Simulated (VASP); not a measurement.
VASP runs on Zn (hcp) share one base input (PBE GGA, plane waves, VASP's PBE PAW potentials (set 64)) and change the settings named in each case.

INCAR:
```
! general
SYSTEM   =  Zn
PREC     =  Accurate
ENCUT    =  400
LREAL    =  .False.   ! projection in real space or not
LASPH    =  .True.   ! aspherical one-centre terms

! electronic loop
EDIFF    =  1E-6   ! SCF stop (eV)
NELM     =  100
ALGO     =  Normal   ! blocked Davidson
LMAXMIX  =  4   ! l cut-off of mixed one-centre charges

! smearing
ISMEAR   =  1   ! Methfessel-Paxton
SIGMA    =  0.1

! functional
GGA      =  PE   ! PBE

! ions
ISIF     =  2

! output
LWAVE    =  .False.
LCHARG   =  .False.
```

**POSCAR**
```
Zn
1
    1.3186380000    -2.3046000000     0.0000000000
    1.3186380000     2.3046000000     0.0000000000
    0.0000000000     0.0000000000     5.0577230000
Zn
2
Direct
  0.3333330000   0.6666670000   0.2500000000
  0.6906460000   0.3573120000   0.7500000000
```

KPOINTS:
```
Automatic mesh
0
Gamma
14 14 7
0 0 0
```

POTCAR, in this order: Zn (PBE.64 set). Program: vasp_std.

| change | E(σ→0) (eV/atom) | pressure (GPa) | −TS (eV) |
|---|---|---|---|
| base run | -1.0989 | -0.65 | -0.0007 |
| IVDW = 12 | -1.4971 | -4.94 | -0.0007 |
| GGA = RE | -0.7977 | 1.63 | -0.0006 |
| GGA = RP | -0.7283 | (withheld) | -0.0006 |
| IVDW = 13 | -1.4162 | -3.82 | -0.0007 |

Q: Some entries are withheld; supply them.

A: 
- GGA = RP, pressure (GPa): 2.48

Energies of different potentials or functionals have different zeros.

Left out are runs that ran out of time, are held back, or changed the cell or the kind of run, fixed moments of cells without a moment, rows past the twelfth, gaps on odd meshes, pressures of charged cells and columns that move by less than the noise.

The compound is Zn in the hcp structure. The cell was not relaxed at this level, it is distorted from the ideal structure.
